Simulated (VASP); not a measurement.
Level of theory: PBE GGA, VASP's PBE PAW potentials (set 64) (plane waves; VASP).

VASP input:

File POSCAR:
```
Li2Se
1
   -0.0000000000     3.0014893290     3.0014893290
    3.0014893290    -0.0000000000     3.0014893290
    3.0014893290     3.0014893290    -0.0000000000
Li Se
2 1
Direct
  0.2500000000   0.2500000000   0.2500000000
  0.7500000000   0.7500000000   0.7500000000
  0.0000000000   1.0000000000   0.0000000000
```

**KPOINTS**
```
Automatic mesh
0
Gamma
8 8 8
0 0 0
```

INCAR:
```
SYSTEM = Li2Se
PREC = Accurate
ENCUT = 600
EDIFF = 1E-7
NELM = 100
ALGO = Normal
LREAL = .FALSE.
LASPH = .TRUE.
ISMEAR = 0
SIGMA = 0.05
GGA = PE
LMAXMIX = 4
LWAVE = .FALSE.
LCHARG = .FALSE.
ISIF = 2
```

POTCAR, in this order: Li_sv Se (PBE.64 set). Program: vasp_std.

What VASP printed:

OUTCAR:
```
 ion  position               nearest neighbor table
   1  0.250  0.250  0.250-   3 2.60   3 2.60   3 2.60   3 2.60
   2  0.750  0.750  0.750-   3 2.60   3 2.60   3 2.60   3 2.60
   3  0.000  0.000  0.000-   2 2.60   2 2.60   2 2.60   1 2.60   2 2.60   1 2.60   1 2.60   1 2.60
  LATTYP: Found a face centered cubic cell.
 ALAT       =     6.0029786580
 Subroutine PRICEL returns:
 Original cell was already a primitive cell.
 Subroutine GETGRP returns: Found 48 space group operations
The static configuration has the point symmetry O_h .
The dynamic configuration has the point symmetry O_h .
 Subroutine INISYM returns: Found 48 space group operations
 Subroutine IBZKPT returns following result:
 Found     29 irreducible k-points:

 Following reciprocal coordinates:
            Coordinates               Weight
  0.000000  0.000000  0.000000      1.000000
  0.125000  0.000000  0.000000      8.000000
  0.250000  0.000000  0.000000      8.000000
  0.375000  0.000000  0.000000      8.000000
  0.500000  0.000000  0.000000      4.000000
  0.125000  0.125000  0.000000      6.000000
  0.250000  0.125000  0.000000     24.000000
  0.375000  0.125000  0.000000     24.000000
  0.500000  0.125000  0.000000     24.000000
 -0.375000  0.125000  0.000000     24.000000
 -0.250000  0.125000  0.000000     24.000000
 -0.125000  0.125000  0.000000     12.000000
  0.250000  0.250000  0.000000      6.000000
  0.375000  0.250000  0.000000     24.000000
  0.500000  0.250000  0.000000     24.000000
 -0.375000  0.250000  0.000000     24.000000
 -0.250000  0.250000  0.000000     12.000000
  0.375000  0.375000  0.000000      6.000000
  0.500000  0.375000  0.000000     24.000000
 -0.375000  0.375000  0.000000     12.000000
  0.500000  0.500000  0.000000      3.000000
  0.375000  0.250000  0.125000     24.000000
  0.500000  0.250000  0.125000     48.000000
 -0.375000  0.250000  0.125000     24.000000
  0.500000  0.375000  0.125000     24.000000
 -0.375000  0.375000  0.125000     48.000000
 -0.250000  0.375000  0.125000     24.000000
 -0.375000  0.500000  0.125000     12.000000
 -0.250000  0.500000  0.250000      6.000000
   k-points           NKPTS =     29   k-points in BZ     NKDIM =     29   number of bands    NBANDS=     10
   number of dos      NEDOS =    301   number of ions     NIONS =      3
   total plane-waves  NPLWV =  46656
   dimension x,y,z NGX =    36 NGY =   36 NGZ =   36
   dimension x,y,z NGXF=    72 NGYF=   72 NGZF=   72
   ions per type =               2   1
   PREC   = accura    normal or accurate (medium, high low for compatibility)
   ISTART =      0    job   : 0-new  1-cont  2-samecut
   ICHARG =      2    charge: 1-file 2-atom 10-const
   ISPIN  =      1    spin polarized calculation?
   LNONCOLLINEAR =      F non collinear calculations
   LSORBIT =      F    spin-orbit coupling
   INIWAV =      1    electr: 0-lowe 1-rand  2-diag
   ENCUT  =  600.0 eV  44.10 Ry    6.64 a.u.   8.48  8.48  8.48*2*pi/ulx,y,z
   NELM   =    100;   NELMIN=  2; NELMDL= -5     # of ELM steps
   EDIFF  = 0.1E-06   stopping-criterion for ELM
   LREAL  =      F    real-space projection
   NLSPLINE    = F    spline interpolate recip. space projectors
   LMAXMIX     =    4 max onsite mixed and CHGCAR
   VOSKOWN=      0    Vosko Wilk Nusair interpolation
   EDIFFG = 0.1E-05   stopping-criterion for IOM
   NSW    =      0    number of steps for IOM
   NBLOCK =      1;   KBLOCK =      1    inner block; outer block
   IBRION =     -1    ionic relax: 0-MD 1-quasi-New 2-CG
   NFREE  =      0    steps in history (QN), initial steepest desc. (CG)
   ISIF   =      2    stress and relaxation
   ISYM   =      2    0-nonsym 1-usesym 2-fastsym
   TEIN   =    0.0    initial temperature
   TEBEG  =    0.0;   TEEND  =   0.0 temperature during run
...
```

OSZICAR:
```
       N       E                     dE             d eps       ncg     rms          rms(c)
DAV:   1     0.419961372541E+02    0.41996E+02   -0.62993E+03   580   0.129E+03
DAV:   2    -0.425955779475E+01   -0.46256E+02   -0.44318E+02   684   0.206E+02
DAV:   3    -0.111489420633E+02   -0.68894E+01   -0.68703E+01  1068   0.550E+01
DAV:   4    -0.113093233338E+02   -0.16038E+00   -0.16030E+00   796   0.125E+01
DAV:   5    -0.113145998878E+02   -0.52766E-02   -0.52762E-02   934   0.165E+00    0.275E+00
DAV:   6    -0.111380993145E+02    0.17650E+00   -0.31835E-01   628   0.249E+00    0.172E+00
DAV:   7    -0.111241126084E+02    0.13987E-01   -0.15603E-01   788   0.192E+00    0.728E-01
DAV:   8    -0.111319276047E+02   -0.78150E-02   -0.21253E-02   746   0.102E+00    0.199E-01
DAV:   9    -0.111320532463E+02   -0.12564E-03   -0.14335E-03   830   0.217E-01    0.944E-02
DAV:  10    -0.111323720489E+02   -0.31880E-03   -0.60429E-04   632   0.150E-01    0.359E-02
DAV:  11    -0.111323763194E+02   -0.42705E-05   -0.33060E-05   796   0.407E-02    0.635E-03
DAV:  12    -0.111323808372E+02   -0.45178E-05   -0.81546E-06   640   0.191E-02    0.127E-03
DAV:  13    -0.111323807411E+02    0.96096E-07   -0.10695E-07   838   0.298E-03
   1 F= -.11132381E+02 E0= -.11132381E+02  d E =-.999308E-11
```

File OUTCAR:
```
------------------------ aborting loop because EDIFF is reached ----------------------------------------
  FORCE on cell =-STRESS in cart. coord.  units (eV):
  Direction    XX          YY          ZZ          XY          YZ          ZX
  --------------------------------------------------------------------------------------
  Total       -0.0015714     -0.0015714     -0.0015714      0.0000000      0.0000000     -0.0000000
  in kB       -0.0465526     -0.0465526     -0.0465526      0.0000000      0.0000000     -0.0000000
  external PRESSURE =      -0.0465526 kB  Pullay stress =       0.0000000 kB
  volume of cell :       54.08
      direct lattice vectors                 reciprocal lattice vectors
     0.000000000  3.001489329  3.001489329    -0.166583967  0.166583967  0.166583967
     3.001489329  0.000000000  3.001489329     0.166583967 -0.166583967  0.166583967
     3.001489329  3.001489329  0.000000000     0.166583967  0.166583967 -0.166583967
 POSITION                                       TOTAL-FORCE (eV/Angst)
 -----------------------------------------------------------------------------------
      1.50074      1.50074      1.50074         0.000000      0.000000      0.000000
      4.50223      4.50223      4.50223        -0.000000     -0.000000     -0.000000
      0.00000      0.00000      0.00000         0.000000      0.000000     -0.000000
 -----------------------------------------------------------------------------------
    total drift:                                0.000000      0.000000      0.000000
  FREE ENERGIE OF THE ION-ELECTRON SYSTEM (eV)
  ---------------------------------------------------
  free  energy   TOTEN  =       -11.1323807411 eV

  energy  without entropy=      -11.1323807411  energy(sigma->0) =      -11.13238074
```
(Selected blocks of OUTCAR.)

OUTCAR:
```
 val. band max:        1.0023885604   @ k =   0.0000   0.0000   0.0000

 cond. band min:       3.9752919095   @ k =   0.5000   0.5000   0.0000


 Fermi energy:         1.2062344056

 k-point     1 :       0.0000    0.0000    0.0000
  band No.  band energies     occupation
      1     -43.7147      2.00000
      2     -43.6909      2.00000
      3     -10.3877      2.00000
      4       1.0024      2.00000
      5       1.0024      2.00000
      6       1.0024      2.00000
      7       4.3956      0.00000
      8       6.6214      0.00000
      9       6.6214      0.00000
     10       6.6214      0.00000

 k-point     2 :       0.1250    0.0000    0.0000
  band No.  band energies     occupation
      1     -43.7138      2.00000
      2     -43.6918      2.00000
      3     -10.3393      2.00000
      4       0.3511      2.00000
      5       0.9102      2.00000
      6       0.9102      2.00000
      7       4.8844      0.00000
      8       6.8502      0.00000
      9       6.8502      0.00000
     10       6.9863      0.00000

 k-point     3 :       0.2500    0.0000    0.0000
  band No.  band energies     occupation
      1     -43.7110      2.00000
      2     -43.6942      2.00000
      3     -10.2160      2.00000
      4      -0.7538      2.00000
      5       0.7123      2.00000
      6       0.7123      2.00000
      7       5.5345      0.00000
      8       7.1626      0.00000
      9       7.1626      0.00000
     10       7.8872      0.00000

 k-point     4 :       0.3750    0.0000    0.0000
  band No.  band energies     occupation
      1     -43.7070      2.00000
      2     -43.6980      2.00000
      3     -10.0826      2.00000
      4      -1.5926      2.00000
      5       0.5409      2.00000
      6       0.5409      2.00000
      7       5.9596      0.00000
      8       7.0683      0.00000
      9       7.0683      0.00000
     10       8.6684      0.00000

 k-point     5 :       0.5000    0.0000    0.0000
...
```

The compound is Li2Se in the antifluorite structure. It was relaxed first.
